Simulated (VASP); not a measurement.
Data:

```yaml
crystal:
  lattice:
    - [0.00000, 2.65582, 2.65582]
    - [2.65582, 0.00000, 2.65582]
    - [2.65582, 2.65582, 0.00000]
  atoms:
    - { symbol: Co, position: [0.00000, 0.00000, 0.00000] }
    - { symbol: Si, position: [0.25000, 0.25000, 0.25000] }
    - { symbol: Si, position: [0.75000, 0.75000, 0.75000] }
```

All values below come from PBEsol GGA, VASP's PBE PAW potentials (set 64) (plane waves; VASP). Settings: 480 eV cut-off, 14×14×14 Γ-centred mesh, first-order Methfessel-Paxton smearing of 0.10 eV, potentials Co Si.

Each row applies one change to this cell, which was relaxed at other settings and keeps the small stress of the first row; at a fixed cut-off the stress holds a Pulay part, so it need not integrate to ΔE exactly. Stress is in GPa, positive when the cell is compressed.

```csv
change,ΔE (meV/atom),σxx,σyy,σzz,"largest shear component, with its sign (GPa)",largest force (eV/Å)
none,0.0,0.14,0.14,0.14,0.00,0.000
isotropic strain of +0.5 %,1.5,-2.70,-2.70,-2.70,0.00,0.000
isotropic strain of -0.5 %,2.0,3.18,3.18,3.18,0.00,0.000
isotropic strain of +1.0 %,?,?,?,?,?,?
isotropic strain of -1.0 %,7.6,6.44,6.44,6.44,0.00,0.000
isotropic strain of +1.5 %,?,?,?,?,?,?
isotropic strain of -1.5 %,17.0,9.93,9.93,9.93,0.00,0.000
isotropic strain of +2.0 %,24.6,-9.98,-9.98,-9.98,0.00,0.000
isotropic strain of -2.0 %,30.3,13.68,13.68,13.68,0.00,0.000
isotropic strain of +2.5 %,38.1,-12.07,-12.07,-12.07,0.00,0.000
isotropic strain of -2.5 %,48.0,17.77,17.77,17.77,0.00,0.000
isotropic strain of +3.0 %,54.1,-13.97,-13.97,-13.97,0.00,0.000
isotropic strain of -3.0 %,70.0,22.08,22.08,22.08,0.00,0.000
```

Q: What belongs in the gaps?

A: 
- isotropic strain of +1.5 %, ΔE (meV/atom): 13.9
- isotropic strain of +1.5 %, σxx: -7.77
- isotropic strain of +1.5 %, σyy: -7.77
- isotropic strain of +1.5 %, σzz: -7.77
- isotropic strain of +1.5 %, largest shear component, with its sign (GPa): 0.00
- isotropic strain of +1.5 %, largest force (eV/Å): 0.000
- isotropic strain of +1.0 %, ΔE (meV/atom): 6.2
- isotropic strain of +1.0 %, σxx: -5.33
- isotropic strain of +1.0 %, σyy: -5.33
- isotropic strain of +1.0 %, σzz: -5.33
- isotropic strain of +1.0 %, largest shear component, with its sign (GPa): 0.00
- isotropic strain of +1.0 %, largest force (eV/Å): 0.000

Failed runs are left out, and for metals the shear rows, which the mesh's noise covers.

The compound is CoSi2 in the fluorite structure. The run is not spin-polarised, so no magnetic state was tried. The electron count is odd and the run is not spin-polarised, which forces a metal.
